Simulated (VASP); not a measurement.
Here is a VASP 6.6.1 calculation.

INCAR

```
SYSTEM = MoWSeS3
ALGO = Fast ; DIPOL = 0.5 0.5 0.499
EDIFF = 1E-6 ; EDIFFG = -0.006
ENCUT = 520 ; GGA = PS
IBRION = 2 ; IDIPOL = 3
ISIF = 2 ; ISMEAR = 0
IVDW = 12 ; LASPH = .TRUE.
LCHARG = .FALSE. ; LDIPOL = .TRUE.
LREAL = .FALSE. ; LWAVE = .FALSE.
NELM = 100 ; NSW = 90
PREC = Accurate ; SIGMA = 0.04
```

File KPOINTS:

```
k-points
0
G
  12 12 1
  0 0 0
```

File POSCAR:

```
MoWSeS3
1.0
    3.1489957709      0.0000000000      0.0000000000
   -1.5744978855      2.7271103042      0.0000000000
    0.0000000000      0.0000000000     24.5200000000
S Mo W Se
3 1 1 1
Selective dynamics
Direct
    0.6666670000      0.3333330000      0.3058727569  F F T
    0.6666670000      0.3333330000      0.4331158238  T T T
    0.0000000000      0.0000000000      0.5636215334  F F T
    0.3333330000      0.6666670000      0.3694942904  T T T
    0.3333330000      0.6666670000      0.6260195759  T T T
    0.0000000000      0.0000000000      0.6941272431  T T T
```

Potentials or basis: VASP PAW PBE potentials, release 64 (S, Mo_sv, W_sv, Se).

Launch:

```console
$ cat potpaw_PBE.64/S/POTCAR potpaw_PBE.64/Mo_sv/POTCAR potpaw_PBE.64/W_sv/POTCAR potpaw_PBE.64/Se/POTCAR > POTCAR
$ mpirun -np 1 vasp_std > vasp.out
```

Question: Estimate the energy gained by relaxing.

Answer: 14.2 meV/atom.

Question: Estimate the dispersion energy per atom.

Answer: -0.338 eV.

Final structure:
```
CELL_PARAMETERS angstrom
3.14900 0.00000 0.00000
-1.57450 2.72711 0.00000
0.00000 0.00000 24.52000
ATOMIC_POSITIONS crystal
S 0.66667 0.33333 0.31557
S 0.66667 0.33333 0.44200
S 0.00000 0.00000 0.55301
Mo 0.33333 0.66667 0.37891
W 0.33333 0.66667 0.61611
Se 0.00000 0.00000 0.68665
```

The PBEsol+D3(BJ) relaxation behind this (6 atoms in its input) needed 30 min of wall time on one MPI rank of Intel Xeon 6975P-C (Granite Rapids). The host was shared, so the time is rough.
